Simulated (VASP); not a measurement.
# Be3BAs3 (P4/mmm) in VASP: further runs, part 2 of 2

VASP 6.6.1. The steps go on from the part before.

### Step 3. Relaxation of cell and atoms, PBE (random cell by space group and Wyckoff sites (P4/mmm, No. 123))

The input, INCAR:

```
  PREC = Accurate
  ENCUT = 600
  EDIFF = 1E-7
  ISMEAR = 0
  SIGMA = 0.1
  LREAL = F
  LASPH = T
  NELM = 60
  ALGO = Normal
  ISIF = 3
  LWAVE = F
  LCHARG = F
  GGA = PE
  IBRION = 2
  NSW = 100
  EDIFFG = -0.01
```

The input, KPOINTS:

```
regular mesh
0
Gamma
  8 8 6
```

The input, POSCAR:

```
Be3BAs3
1.0
    4.5533175419      0.0000000000      0.0000000000
    0.0000000000      4.5533175419      0.0000000000
    0.0000000000      0.0000000000      7.6417277663
Be B As
3 1 3
Direct
    0.5000000000      0.5000000000      0.7658712421
    0.5000000000      0.5000000000      0.2341287579
    0.0000000000      0.0000000000      0.0000000000
    0.5000000000      0.5000000000      0.0000000000
    0.0000000000      0.5000000000      0.0000000000
    0.5000000000      0.0000000000      0.0000000000
    0.5000000000      0.5000000000      0.5000000000
```

Potentials or basis: VASP PAW PBE potentials, release 64 (Be, B, As).

Run with:

```bash
cat potpaw_PBE.64/Be/POTCAR potpaw_PBE.64/B/POTCAR potpaw_PBE.64/As/POTCAR > POTCAR
mpirun -np 1 vasp_std > vasp.out
```

Wall time 4.2 min (1 thread of Intel Xeon 6975P-C (Granite Rapids), shared host); peak memory 0.42 GiB.

It converged, with:

```yaml
Free_energy: -26.3750 eV
Relaxed_volume: 22.84 Å³/atom
Relaxed_cell: a = 4.564 Å, b = 4.564 Å, c = 7.675 Å, α = 90.00°, β = 90.00°, γ = 90.00°
Space_group_after_relaxing_to_0.05_Å: P4/mmm (No. 123)
Energy_gained_by_relaxing: 0.6 meV/atom
Ionic_steps: 4
Pressure_after_relaxing: 0.0 GPa
Band_gap_on_the_k_mesh: none (metal or under the smearing width)
```

Forces in eV/Å, atoms in the order of the input:
```
Be   0.000  0.000  0.003
Be   0.000  0.000 -0.003
Be   0.000  0.000  0.000
B    0.000  0.000  0.000
As   0.000  0.000  0.000
As   0.000  0.000  0.000
As   0.000  0.000  0.000
```

Step by step:
```
step  energy change (eV)  largest force (eV/Å)  pressure (GPa)  volume (Å³)
   1              0.0000                0.1777            0.50       158.43
   2             -0.0039                0.0019           -0.06       160.05
   3             -0.0040                0.0179            0.00       159.86
   4             -0.0040                0.0028            0.01       159.90
```

Final structure:
```yaml
crystal:
  lattice:
    - [4.56444, 0.00000, 0.00000]
    - [0.00000, 4.56444, 0.00000]
    - [0.00000, 0.00000, 7.67499]
  atoms:
    - { symbol: Be, position: [0.50000, 0.50000, 0.76475] }
    - { symbol: Be, position: [0.50000, 0.50000, 0.23525] }
    - { symbol: Be, position: [0.00000, 0.00000, 0.00000] }
    - { symbol: B, position: [0.50000, 0.50000, 0.00000] }
    - { symbol: As, position: [0.00000, 0.50000, 0.00000] }
    - { symbol: As, position: [0.50000, 0.00000, 0.00000] }
    - { symbol: As, position: [0.50000, 0.50000, 0.50000] }
```

Levels at points of the mesh, in eV from the Fermi level:
```
           k point  band 9  band 10  band 11  band 12  band 13  band 14  band 15  band 16
(0.00, 0.00, 0.00)   -1.14    -1.14     0.11     0.11     0.31     0.48     2.08     2.42
(0.50, 0.00, 0.00)   -2.74    -2.51    -1.19     0.23     1.00     1.84     2.26     2.79
(0.50, 0.50, 0.00)   -1.91    -0.96    -0.96     1.56     2.01     2.04     2.04     2.32
(0.00, 0.00, 0.50)   -1.12    -1.12    -0.18    -0.18     0.29     0.41     2.87     3.92
(0.50, 0.00, 0.50)   -2.81    -2.73    -0.36    -0.02     0.94     1.66     2.30     2.82
(0.50, 0.50, 0.50)   -2.29    -0.04    -0.04     1.47     1.77     1.77     2.01     2.32
```

### Step 4. Single point, PBE (random cell by space group and Wyckoff sites (P4/mmm, No. 123))

The input, INCAR:

```
SYSTEM = Be3BAs3
ALGO     = Fast           ! electronic algorithm
EDIFF    = 1E-6           ! SCF threshold, eV
ENCUT    = 520            ! plane-wave cutoff, eV
GGA      = PE             ! functional
ISIF     = 2              ! what is computed and relaxed
ISMEAR   = 0              ! smearing method
LASPH    = .TRUE.         ! aspherical terms in the spheres
LCHARG   = .FALSE.        ! write CHGCAR
LREAL    = .FALSE.        ! projectors in reciprocal space
LWAVE    = .FALSE.        ! write WAVECAR
NBANDS   = 21             ! bands
NELM     = 80             ! most SCF steps
PREC     = Accurate       ! precision mode
SIGMA    = 0.1            ! smearing width, eV
```

The input, KPOINTS:

```
k-points
0
G
  4 4 2
  0 0 0
```

POSCAR is that of step 3.

Run with:

```bash
cat potpaw_PBE.64/Be/POTCAR potpaw_PBE.64/B/POTCAR potpaw_PBE.64/As/POTCAR > POTCAR
mpirun -np 1 vasp_std > vasp.out
```

It took 26 s on 1 thread of Intel Xeon 6975P-C (Granite Rapids), shared host; peak memory 0.27 GiB.

The run converged. Its results:

- Free energy: -26.6360 eV
- Pressure: 0.3 GPa
- Largest force: 0.013 eV/Å
- Band gap on the k mesh: none (metal or under the smearing width)

Forces in eV/Å, atoms in the order of the input:
```
Be   0.000  0.000  0.013
Be   0.000  0.000 -0.013
Be   0.000  0.000  0.000
B    0.000  0.000  0.000
As   0.000  0.000  0.000
As   0.000  0.000  0.000
As   0.000  0.000  0.000
```

Stress tensor (GPa, compression positive):
```
 0.43  0.00  0.00
 0.00  0.43  0.00
 0.00  0.00 -0.01
```

Levels at points of the mesh, in eV from the Fermi level:
```
           k point  band 10  band 11  band 12  band 13  band 14  band 15
(0.00, 0.00, 0.00)    -1.07     0.06     0.06     0.31     0.57     2.12
(0.50, 0.00, 0.00)    -2.52    -1.27     0.17     1.07     2.02     2.38
(0.50, 0.50, 0.00)    -1.03    -1.03     1.56     2.14     2.21     2.21
(0.00, 0.00, 0.50)    -1.04    -0.24    -0.24     0.29     0.50     2.96
(0.50, 0.00, 0.50)    -2.70    -0.41    -0.08     1.01     1.79     2.42
(0.50, 0.50, 0.50)    -0.09    -0.09     1.47     1.90     1.90     2.14
```

Caveat: the k mesh is coarse (spacing up to 0.41 Å⁻¹), so the values aren't converged.

### Step 5. Relaxation of cell and atoms, PBE (random cell by space group and Wyckoff sites (P4/mmm, No. 123))

The input, INCAR:

```
  ALGO = Fast
  EDIFF = 1E-6
  EDIFFG = -0.04
  ENCUT = 600
  GGA = PE
  IBRION = 2
  ISIF = 3
  ISMEAR = 0
  LASPH = True
  LCHARG = False
  LREAL = False
  LWAVE = False
  NELM = 60
  NSW = 90
  PREC = Accurate
  SIGMA = 0.1
```

The input, KPOINTS:

```
k-points
0
Gamma
  4 4 2
```

The input, POSCAR:

```
Be3BAs3
1.0
    3.7944575700      0.0000000000      0.0000000000
    0.0000000000      3.7944575700      0.0000000000
    0.0000000000      0.0000000000      8.1335265600
Be B As
3 1 3
Direct
    0.5000000000      0.5000000000      0.7033066800
    0.5000000000      0.5000000000      0.2966933200
    0.0000000000      0.0000000000      0.0000000000
    0.5000000000      0.5000000000      0.0000000000
    0.0000000000      0.5000000000      0.0000000000
    0.5000000000      0.0000000000      0.0000000000
    0.5000000000      0.5000000000      0.5000000000
```

Run with:

```bash
cat potpaw_PBE.64/Be/POTCAR potpaw_PBE.64/B/POTCAR potpaw_PBE.64/As/POTCAR > POTCAR
mpirun -np 1 vasp_std > vasp.out
```

Wall time 2.5 min (1 thread of Intel Xeon 6975P-C (Granite Rapids), shared host); peak memory 0.26 GiB.

It converged, with:

```yaml
Free_energy: -26.6350 eV
Relaxed_volume: 22.78 Å³/atom
Relaxed_cell: a = 4.566 Å, b = 4.566 Å, c = 7.648 Å, α = 90.00°, β = 90.00°, γ = 90.00°
Space_group_after_relaxing_to_0.05_Å: P4/mmm (No. 123)
Energy_gained_by_relaxing: 1609.3 meV/atom
Ionic_steps: 11
Pressure_after_relaxing: 0.0 GPa
Band_gap_on_the_k_mesh: none (metal or under the smearing width)
```

Step by step:
```tsv
step	energy change (eV)	largest force (eV/Å)	pressure (GPa)	volume (Å³)
1	0.0000	11.4576	48.96	117.11
2	-7.7663	0.5867	-8.82	226.14
3	-9.2489	0.9845	-3.16	174.23
4	-10.9690	1.4430	-2.44	168.05
5	-11.1312	1.4463	-1.43	165.71
6	-11.1343	1.4304	-1.22	165.30
7	-11.2431	0.3124	-0.07	160.53
8	-11.2464	0.0421	-0.27	161.21
9	-11.2644	0.0062	-0.25	160.27
10	-11.2644	0.0065	-0.25	160.27
11	-11.2650	0.0019	0.01	159.43
```

Final structure:
```
Be B As
1.0
     4.56566    0.00000    0.00000
     0.00000    4.56566    0.00000
     0.00000    0.00000    7.64839
Be B As
3 1 3
Cartesian
  2.2828 2.2828 5.8585
  2.2828 2.2828 1.7899
  0.0000 4.5657 0.0000
  2.2828 2.2828 0.0000
  0.0000 2.2828 0.0000
  2.2828 4.5657 0.0000
  2.2828 2.2828 3.8242
```

Levels at points of the mesh, in eV from the Fermi level:
```csv
k point,band 8,band 9,band 10,band 11,band 12,band 13,band 14,band 15,band 16
"(0.00, 0.00, 0.00)",-2.93,-1.06,-1.06,0.07,0.07,0.31,0.57,2.12,2.45
"(0.50, 0.00, 0.00)",-2.74,-2.70,-2.49,-1.25,0.17,1.06,2.00,2.36,3.45
"(0.50, 0.50, 0.00)",-1.90,-1.90,-1.02,-1.02,1.58,2.12,2.20,2.20,2.35
"(0.00, 0.00, 0.50)",-3.60,-1.03,-1.03,-0.23,-0.23,0.29,0.50,2.92,4.61
"(0.50, 0.00, 0.50)",-3.28,-2.82,-2.70,-0.39,-0.08,1.00,1.78,2.40,2.89
"(0.50, 0.50, 0.50)",-2.30,-2.30,-0.07,-0.07,1.49,1.89,1.89,2.12,2.35
```

Caveat: the k mesh is coarse (spacing up to 0.41 Å⁻¹), so the values aren't converged; the volume moved by over 15 % at a fixed basis, so the end points are rough.

### Step 6. Single point, PBE (random cell by space group and Wyckoff sites (P4/mmm, No. 123))

The input, INCAR:

```
SYSTEM = Be3BAs3
  ALGO = Normal
  EDIFF = 1E-7
  ENCUT = 520
  GGA = PE
  ISIF = 2
  ISMEAR = 0
  LASPH = .True.
  LCHARG = .True.
  LELF = .True.
  LREAL = .False.
  LVHAR = .True.
  LWAVE = .False.
  NBANDS = 21
  NELM = 80
  PREC = Accurate
  SIGMA = 0.1
```

The input, KPOINTS:

```
k-points
0
Gamma
  4 4 2
  0 0 0
```

POSCAR is that of step 5.

Potentials or basis: VASP PAW PBE potentials, release 64 (Be, B, As).

Run with:

```bash
cat potpaw_PBE.64/Be/POTCAR potpaw_PBE.64/B/POTCAR potpaw_PBE.64/As/POTCAR > POTCAR
mpirun -np 1 vasp_std > vasp.out
```

It took 20 s on 1 thread of Intel Xeon 6975P-C (Granite Rapids), shared host; peak memory 0.21 GiB.

Results (log left out):

- Free energy: -15.3682 eV
- Pressure: 49.0 GPa
- Largest force: 11.453 eV/Å
- Band gap on the k mesh: none (metal or under the smearing width)

Forces on the atoms (eV/Å):
```
Be    0.000   0.000  11.453
Be    0.000   0.000 -11.453
Be    0.000   0.000   0.000
B     0.000   0.000   0.000
As    0.000   0.000   0.000
As    0.000   0.000   0.000
As    0.000   0.000   0.000
```

Stress tensor (GPa, compression positive):
```
57.09  0.00  0.00
 0.00 57.09  0.00
 0.00  0.00 32.71
```

Levels at points of the mesh, in eV from the Fermi level:
```tsv
k point	band 9	band 10	band 11	band 12	band 13	band 14	band 15	band 16
(0.00, 0.00, 0.00)	-0.90	-0.90	-0.54	-0.22	-0.22	1.23	1.66	3.05
(0.50, 0.00, 0.00)	-3.83	-2.95	-2.02	0.12	0.74	2.20	3.08	3.20
(0.50, 0.50, 0.00)	-2.58	-2.35	-2.35	0.22	2.13	3.08	3.08	3.69
(0.00, 0.00, 0.50)	-0.90	-0.90	-0.30	-0.30	0.47	1.22	1.64	2.81
(0.50, 0.00, 0.50)	-4.22	-2.23	-2.02	0.05	0.53	1.41	3.07	4.12
(0.50, 0.50, 0.50)	-3.13	-1.30	-1.30	0.18	1.38	1.38	2.57	3.73
```

Caveat: the k mesh is coarse (spacing up to 0.41 Å⁻¹), so the values aren't converged; the pressure on the cell as given is tens of GPa; forces of over 1 eV/Å show positions far from the minimum, so gaps and moduli don't describe the material at rest.

### Step 7. Overview

| task | cell | k mesh | cutoff (eV) | mesh quality | gap on the mesh (eV) | pressure (GPa) | relaxed volume (Å³/atom) | largest force (eV/Å) |
| --- | --- | --- | --- | --- | --- | --- | --- | --- |
| single point | random cell by space group and Wyckoff sites (P4/mmm, No. 123) | 8 × 8 × 6 | 520 | not flagged | none | 0.1 | - | 0.03 |
| relaxation of cell and atoms | relaxed from: random cell by space group and Wyckoff sites (P4/mmm, No. 123) | 8 × 8 × 6 | 600 | not flagged | none | 0.0 | 22.84 | - |
| single point | random cell by space group and Wyckoff sites (P4/mmm, No. 123) | 4 × 4 × 2 | 520 | coarse | none | 49.0 | - | 11.45 |
| relaxation of cell and atoms | relaxed from: random cell by space group and Wyckoff sites (P4/mmm, No. 123) | 4 × 4 × 2 | 600 | coarse | none | 0.0 | 22.78 | - |

Alike in all rows: level PBE; potentials or basis VASP PAW PBE potentials, release 64 (Be, B, As); no spin polarisation; smearing gaussian 0.1 eV.

Caveats: some runs use coarse meshes; the pressure on the cell as given is tens of GPa (some runs); forces of over 1 eV/Å show positions far from the minimum, so gaps and moduli don't describe the material at rest (some runs); the volume moved by over 15 % at a fixed basis, so the end points are rough (some runs).

Absolute energies hang on the potentials; compare differences alone.
